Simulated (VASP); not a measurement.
# ZrRe2 with r2SCAN + rVV10: from relaxation to properties, part 6 of 9

Aim: relax ZrRe2 with r2SCAN + rVV10, compute its properties on that cell and hold them against experiment. The start is a cell from a database of measured crystal structures.

VASP 6.6.1; r2SCAN with rVV10; plane waves and PAW (Zr_sv, Re).

So far. Step 4 (Bands along the symmetry lines (r2SCAN + rVV10)): There is no gap at this level. Step 5 (Total and projected DOS (r2SCAN + rVV10)): The finer mesh and the other smearing move the Fermi level by -0.02 eV from the 6×6×3 run, a small shift, which tests the Fermi level alone. Of the states within 0.3 eV of the Fermi level, the largest shares in the PAW spheres are Re d 57 %, Zr d 18 % and Re p 5 %. The relaxed cell has a = 5.264, c = 8.628 Å (conventional setting).

## 6. Zone-centre phonons (r2SCAN + rVV10)

Zone-centre modes test whether the atoms sit at a minimum within this cell. IBRION = 6 takes the force constants from differences of forces between displaced cells, so the forces must be tight.

Contents of INCAR:

```
SYSTEM = ZrRe2
PREC = Accurate
ENCUT = 400
EDIFF = 1E-08
NELM = 100
ISMEAR = 1
SIGMA = 0.2
LREAL = .FALSE.
ALGO = Normal
METAGGA = R2SCAN
LUSE_VDW = .TRUE.
IVDW_NL = 2
BPARAM = 11.95
CPARAM = 0.0093
LASPH = .TRUE.
NBANDS = 64
LORBIT = 11
LWAVE = .FALSE.
LCHARG = .FALSE.
KPAR = 8
IBRION = 6
NFREE = 2
POTIM = 0.015
ISIF = 2
NSW = 1
```

Contents of POSCAR:

```
ZrRe2
1.0
    5.2639672274      0.0000000000      0.0000000000
   -2.6319836137      4.5587293436      0.0000000000
    0.0000000000      0.0000000000      8.6276384315
Zr Re
4 8
Direct
    0.3333333333      0.6666666667      0.0614598214
    0.6666666667      0.3333333333      0.5614598214
    0.3333333333      0.6666666667      0.4385401786
    0.6666666667      0.3333333333      0.9385401786
    0.8283575507      0.6567151014      0.2500000000
    0.1716424493      0.8283575507      0.7500000000
    0.3432848986      0.1716424493      0.2500000000
    0.1716424493      0.3432848986      0.7500000000
    0.8283575507      0.1716424493      0.2500000000
    0.6567151014      0.8283575507      0.7500000000
    0.0000000000      0.0000000000      0.0000000000
    0.0000000000      0.0000000000      0.5000000000
```

Contents of KPOINTS:

```
Automatic mesh
0
Gamma
7 7 4
0 0 0
```

PAW data sets: Zr_sv and Re (PBE family, release 64).

Run with:

```console
> mpirun -np 8 vasp_std
```

Log:

```text
[... set-up lines as in an earlier step ...]
 entering main loop
       N       E                     dE             d eps       ncg     rms          rms(c)
Total rVV10 correction in eV:      2.0484761   141.1329147
Total rVV10 correction in eV:      2.0484761   141.1329147
Total rVV10 correction in eV:      2.0484761   141.1329147
Total rVV10 correction in eV:      2.0484761   141.1329147
Total rVV10 correction in eV:      2.0484761   141.1329147
Total rVV10 correction in eV:      2.0484761   141.1329147
Total rVV10 correction in eV:      2.0484761   141.1329147
Total rVV10 correction in eV:      2.0484761   141.1329147
DAV:   1     0.111791300454E+04    0.11179E+04   -0.37481E+04  5504   0.181E+03
DAV:   2    -0.278362220113E+03   -0.13963E+04   -0.13360E+04  5720   0.160E+03
DAV:   3    -0.489067678982E+03   -0.21071E+03   -0.19629E+03  6080   0.635E+02
DAV:   4    -0.530505883460E+03   -0.41438E+02   -0.39503E+02  5872   0.276E+02
DAV:   5    -0.540894697025E+03   -0.10389E+02   -0.10169E+02  5480   0.116E+02    0.797E+01
Total rVV10 correction in eV:      1.8875038   141.1329146
Total rVV10 correction in eV:      1.8875038   141.1329146
Total rVV10 correction in eV:      1.8875038   141.1329146
Total rVV10 correction in eV:      1.8875038   141.1329146
Total rVV10 correction in eV:      1.8875038   141.1329146
Total rVV10 correction in eV:      1.8875038   141.1329146
Total rVV10 correction in eV:      1.8875038   141.1329146
Total rVV10 correction in eV:      1.8875038   141.1329146
DAV:   6    -0.514452941090E+03    0.26442E+02   -0.37029E+01  5776   0.602E+01    0.307E+01
Total rVV10 correction in eV:      1.8044126   141.1329147
Total rVV10 correction in eV:      1.8044126   141.1329147
Total rVV10 correction in eV:      1.8044126   141.1329147
Total rVV10 correction in eV:      1.8044126   141.1329147
Total rVV10 correction in eV:      1.8044126   141.1329147
Total rVV10 correction in eV:      1.8044126   141.1329147
Total rVV10 correction in eV:      1.8044126   141.1329147
Total rVV10 correction in eV:      1.8044126   141.1329147
DAV:   7    -0.514175145229E+03    0.27780E+00   -0.16139E+01  5720   0.277E+01    0.122E+01
Total rVV10 correction in eV:      1.7762034   141.1329146
Total rVV10 correction in eV:      1.7762034   141.1329146
Total rVV10 correction in eV:      1.7762034   141.1329146
Total rVV10 correction in eV:      1.7762034   141.1329146
Total rVV10 correction in eV:      1.7762034   141.1329146
Total rVV10 correction in eV:      1.7762034   141.1329146
Total rVV10 correction in eV:      1.7762034   141.1329146
Total rVV10 correction in eV:      1.7762034   141.1329146
DAV:   8    -0.513866254980E+03    0.30889E+00   -0.51914E+00  5952   0.270E+01    0.316E+00
Total rVV10 correction in eV:      1.7743144   141.1329148
Total rVV10 correction in eV:      1.7743144   141.1329148
Total rVV10 correction in eV:      1.7743144   141.1329148
Total rVV10 correction in eV:      1.7743144   141.1329148
Total rVV10 correction in eV:      1.7743144   141.1329148
Total rVV10 correction in eV:      1.7743144   141.1329148
Total rVV10 correction in eV:      1.7743144   141.1329148
Total rVV10 correction in eV:      1.7743144   141.1329148
DAV:   9    -0.513962177428E+03   -0.95922E-01   -0.10273E+00  5848   0.930E+00    0.172E+00
Total rVV10 correction in eV:      1.7689737   141.1329149
Total rVV10 correction in eV:      1.7689737   141.1329149
Total rVV10 correction in eV:      1.7689737   141.1329149
Total rVV10 correction in eV:      1.7689737   141.1329149
Total rVV10 correction in eV:      1.7689737   141.1329149
Total rVV10 correction in eV:      1.7689737   141.1329149
Total rVV10 correction in eV:      1.7689737   141.1329149
Total rVV10 correction in eV:      1.7689737   141.1329149
DAV:  10    -0.513974675790E+03   -0.12498E-01   -0.24544E-01  5952   0.459E+00    0.770E-01
Total rVV10 correction in eV:      1.7667609   141.1329149
Total rVV10 correction in eV:      1.7667609   141.1329149
Total rVV10 correction in eV:      1.7667609   141.1329149
Total rVV10 correction in eV:      1.7667609   141.1329149
Total rVV10 correction in eV:      1.7667609   141.1329149
Total rVV10 correction in eV:      1.7667609   141.1329149
Total rVV10 correction in eV:      1.7667609   141.1329149
Total rVV10 correction in eV:      1.7667609   141.1329149
DAV:  11    -0.513980634925E+03   -0.59591E-02   -0.77678E-02  5848   0.302E+00    0.295E-01
Total rVV10 correction in eV:      1.7670706   141.1329149
Total rVV10 correction in eV:      1.7670706   141.1329149
Total rVV10 correction in eV:      1.7670706   141.1329149
Total rVV10 correction in eV:      1.7670706   141.1329149
Total rVV10 correction in eV:      1.7670706   141.1329149
Total rVV10 correction in eV:      1.7670706   141.1329149
Total rVV10 correction in eV:      1.7670706   141.1329149
Total rVV10 correction in eV:      1.7670706   141.1329149
DAV:  12    -0.513982152839E+03   -0.15179E-02   -0.22208E-02  5816   0.152E+00    0.168E-01
Total rVV10 correction in eV:      1.7672133   141.1329149
Total rVV10 correction in eV:      1.7672133   141.1329149
Total rVV10 correction in eV:      1.7672133   141.1329149
Total rVV10 correction in eV:      1.7672133   141.1329149
Total rVV10 correction in eV:      1.7672133   141.1329149
Total rVV10 correction in eV:      1.7672133   141.1329149
Total rVV10 correction in eV:      1.7672133   141.1329149
Total rVV10 correction in eV:      1.7672133   141.1329149
DAV:  13    -0.513982793324E+03   -0.64049E-03   -0.63688E-03  6080   0.628E-01    0.116E-01
Total rVV10 correction in eV:      1.7673408   141.1329149
Total rVV10 correction in eV:      1.7673408   141.1329149
Total rVV10 correction in eV:      1.7673408   141.1329149
Total rVV10 correction in eV:      1.7673408   141.1329149
Total rVV10 correction in eV:      1.7673408   141.1329149
Total rVV10 correction in eV:      1.7673408   141.1329149
Total rVV10 correction in eV:      1.7673408   141.1329149
Total rVV10 correction in eV:      1.7673408   141.1329149
DAV:  14    -0.513982905561E+03   -0.11224E-03   -0.19702E-03  5912   0.433E-01    0.470E-02
Total rVV10 correction in eV:      1.7672977   141.1329149
Total rVV10 correction in eV:      1.7672977   141.1329149
Total rVV10 correction in eV:      1.7672977   141.1329149
Total rVV10 correction in eV:      1.7672977   141.1329149
Total rVV10 correction in eV:      1.7672977   141.1329149
Total rVV10 correction in eV:      1.7672977   141.1329149
Total rVV10 correction in eV:      1.7672977   141.1329149
Total rVV10 correction in eV:      1.7672977   141.1329149
DAV:  15    -0.513982942497E+03   -0.36936E-04   -0.60599E-04  5880   0.204E-01    0.121E-02
[...]
Total rVV10 correction in eV:      1.7672613   141.1329148
Total rVV10 correction in eV:      1.7672613   141.1329148
Total rVV10 correction in eV:      1.7672613   141.1329148
Total rVV10 correction in eV:      1.7672613   141.1329148
DAV:   5    -0.513981128328E+03    0.26479E-04   -0.40645E-04  6184   0.276E-01    0.366E-01
Total rVV10 correction in eV:      1.7672797   141.1329148
Total rVV10 correction in eV:      1.7672797   141.1329148
Total rVV10 correction in eV:      1.7672797   141.1329148
Total rVV10 correction in eV:      1.7672797   141.1329148
Total rVV10 correction in eV:      1.7672797   141.1329148
Total rVV10 correction in eV:      1.7672797   141.1329148
Total rVV10 correction in eV:      1.7672797   141.1329148
Total rVV10 correction in eV:      1.7672797   141.1329148
DAV:   6    -0.513980943500E+03    0.18483E-03   -0.10559E-03  6360   0.331E-01    0.187E-01
Total rVV10 correction in eV:      1.7672852   141.1329148
Total rVV10 correction in eV:      1.7672852   141.1329148
Total rVV10 correction in eV:      1.7672852   141.1329148
Total rVV10 correction in eV:      1.7672852   141.1329148
Total rVV10 correction in eV:      1.7672852   141.1329148
Total rVV10 correction in eV:      1.7672852   141.1329148
Total rVV10 correction in eV:      1.7672852   141.1329148
Total rVV10 correction in eV:      1.7672852   141.1329148
DAV:   7    -0.513980949132E+03   -0.56318E-05   -0.16655E-04  6080   0.132E-01    0.180E-01
Total rVV10 correction in eV:      1.7672859   141.1329148
Total rVV10 correction in eV:      1.7672859   141.1329148
Total rVV10 correction in eV:      1.7672859   141.1329148
Total rVV10 correction in eV:      1.7672859   141.1329148
Total rVV10 correction in eV:      1.7672859   141.1329148
Total rVV10 correction in eV:      1.7672859   141.1329148
Total rVV10 correction in eV:      1.7672859   141.1329148
Total rVV10 correction in eV:      1.7672859   141.1329148
DAV:   8    -0.513980949713E+03   -0.58172E-06   -0.21704E-05  6120   0.515E-02    0.173E-01
Total rVV10 correction in eV:      1.7672835   141.1329148
Total rVV10 correction in eV:      1.7672835   141.1329148
Total rVV10 correction in eV:      1.7672835   141.1329148
Total rVV10 correction in eV:      1.7672835   141.1329148
Total rVV10 correction in eV:      1.7672835   141.1329148
Total rVV10 correction in eV:      1.7672835   141.1329148
Total rVV10 correction in eV:      1.7672835   141.1329148
Total rVV10 correction in eV:      1.7672835   141.1329148
DAV:   9    -0.513980947542E+03    0.21715E-05   -0.84807E-06  6488   0.304E-02    0.134E-01
Total rVV10 correction in eV:      1.7672849   141.1329148
Total rVV10 correction in eV:      1.7672849   141.1329148
Total rVV10 correction in eV:      1.7672849   141.1329148
Total rVV10 correction in eV:      1.7672849   141.1329148
Total rVV10 correction in eV:      1.7672849   141.1329148
Total rVV10 correction in eV:      1.7672849   141.1329148
Total rVV10 correction in eV:      1.7672849   141.1329148
Total rVV10 correction in eV:      1.7672849   141.1329148
DAV:  10    -0.513980945891E+03    0.16508E-05   -0.51608E-06  6336   0.309E-02    0.900E-02
Total rVV10 correction in eV:      1.7672854   141.1329148
Total rVV10 correction in eV:      1.7672854   141.1329148
Total rVV10 correction in eV:      1.7672854   141.1329148
Total rVV10 correction in eV:      1.7672854   141.1329148
Total rVV10 correction in eV:      1.7672854   141.1329148
Total rVV10 correction in eV:      1.7672854   141.1329148
Total rVV10 correction in eV:      1.7672854   141.1329148
Total rVV10 correction in eV:      1.7672854   141.1329148
DAV:  11    -0.513980945273E+03    0.61765E-06   -0.35655E-06  6736   0.186E-02    0.620E-02
Total rVV10 correction in eV:      1.7672857   141.1329148
Total rVV10 correction in eV:      1.7672857   141.1329148
Total rVV10 correction in eV:      1.7672857   141.1329148
Total rVV10 correction in eV:      1.7672857   141.1329148
Total rVV10 correction in eV:      1.7672857   141.1329148
Total rVV10 correction in eV:      1.7672857   141.1329148
Total rVV10 correction in eV:      1.7672857   141.1329148
Total rVV10 correction in eV:      1.7672857   141.1329148
DAV:  12    -0.513980945274E+03   -0.56571E-09   -0.49287E-07  5496   0.115E-02    0.580E-02
Total rVV10 correction in eV:      1.7672856   141.1329148
Total rVV10 correction in eV:      1.7672856   141.1329148
Total rVV10 correction in eV:      1.7672856   141.1329148
Total rVV10 correction in eV:      1.7672856   141.1329148
Total rVV10 correction in eV:      1.7672856   141.1329148
Total rVV10 correction in eV:      1.7672856   141.1329148
Total rVV10 correction in eV:      1.7672856   141.1329148
Total rVV10 correction in eV:      1.7672856   141.1329148
DAV:  13    -0.513980945291E+03   -0.17119E-07   -0.38774E-08  3296   0.309E-03    0.611E-02
Total rVV10 correction in eV:      1.7672853   141.1329148
Total rVV10 correction in eV:      1.7672853   141.1329148
Total rVV10 correction in eV:      1.7672853   141.1329148
Total rVV10 correction in eV:      1.7672853   141.1329148
Total rVV10 correction in eV:      1.7672853   141.1329148
Total rVV10 correction in eV:      1.7672853   141.1329148
Total rVV10 correction in eV:      1.7672853   141.1329148
Total rVV10 correction in eV:      1.7672853   141.1329148
DAV:  14    -0.513980945041E+03    0.25004E-06   -0.68420E-07  4800   0.117E-02    0.387E-02
Total rVV10 correction in eV:      1.7672869   141.1329148
Total rVV10 correction in eV:      1.7672869   141.1329148
Total rVV10 correction in eV:      1.7672869   141.1329148
Total rVV10 correction in eV:      1.7672869   141.1329148
Total rVV10 correction in eV:      1.7672869   141.1329148
Total rVV10 correction in eV:      1.7672869   141.1329148
Total rVV10 correction in eV:      1.7672869   141.1329148
Total rVV10 correction in eV:      1.7672869   141.1329148
DAV:  15    -0.513980944910E+03    0.13139E-06   -0.18721E-06  5616   0.206E-02    0.656E-03
Total rVV10 correction in eV:      1.7672866   141.1329148
Total rVV10 correction in eV:      1.7672866   141.1329148
Total rVV10 correction in eV:      1.7672866   141.1329148
Total rVV10 correction in eV:      1.7672866   141.1329148
Total rVV10 correction in eV:      1.7672866   141.1329148
Total rVV10 correction in eV:      1.7672866   141.1329148
Total rVV10 correction in eV:      1.7672866   141.1329148
Total rVV10 correction in eV:      1.7672866   141.1329148
DAV:  16    -0.513980944950E+03   -0.40892E-07   -0.38500E-07  5304   0.556E-03    0.603E-03
Total rVV10 correction in eV:      1.7672867   141.1329148
Total rVV10 correction in eV:      1.7672867   141.1329148
Total rVV10 correction in eV:      1.7672867   141.1329148
Total rVV10 correction in eV:      1.7672867   141.1329148
Total rVV10 correction in eV:      1.7672867   141.1329148
Total rVV10 correction in eV:      1.7672867   141.1329148
Total rVV10 correction in eV:      1.7672867   141.1329148
Total rVV10 correction in eV:      1.7672867   141.1329148
DAV:  17    -0.513980944947E+03    0.30968E-08   -0.22045E-08  3096   0.262E-03
Total rVV10 correction in eV:      1.7672878   141.1329148
Total rVV10 correction in eV:      1.7672878   141.1329148
Total rVV10 correction in eV:      1.7672878   141.1329148
Total rVV10 correction in eV:      1.7672878   141.1329148
Total rVV10 correction in eV:      1.7672878   141.1329148
Total rVV10 correction in eV:      1.7672878   141.1329148
Total rVV10 correction in eV:      1.7672878   141.1329148
Total rVV10 correction in eV:      1.7672878   141.1329148
Total rVV10 correction in eV:      1.7672869   141.1329148
Total rVV10 correction in eV:      1.7672869   141.1329148
Total rVV10 correction in eV:      1.7672869   141.1329148
Total rVV10 correction in eV:      1.7672869   141.1329148
Total rVV10 correction in eV:      1.7672869   141.1329148
Total rVV10 correction in eV:      1.7672869   141.1329148
Total rVV10 correction in eV:      1.7672869   141.1329148
Total rVV10 correction in eV:      1.7672869   141.1329148
  15 F= -.51398094E+03 E0= -.51398467E+03  d E =0.111641E-01
 Finite differences progress:
  Degree of freedom:   7/  7
  Displacement:        2/  2
  Total:              14/ 14
```

Elapsed: 82 min, on 8 MPI ranks of AMD EPYC 9R14 (Zen 4), shared host; peak memory 9.7 GiB; 11 h of CPU time.

(Continued in part 7 of 9.)

[Lines on the potential files, build, host, timing and source positions are cut from VASP's logs without a mark.]

[Logs are printed without paths, hosts, clocks, repeated set-up lines and the standing remarks that a program may print on its own settings, such as how far it seeks lower states.]

[Hosts, paths, dates, database ids (printed as entryN), source tags and the programs' standing remarks are cut or masked in the printed files.]

[A measured line is paired with the nearest computed mode of its activity, which favours agreement.]

[In band tables of VASP the shares of atoms and orbitals are scaled to a sum of 1 inside the atoms' spheres.]
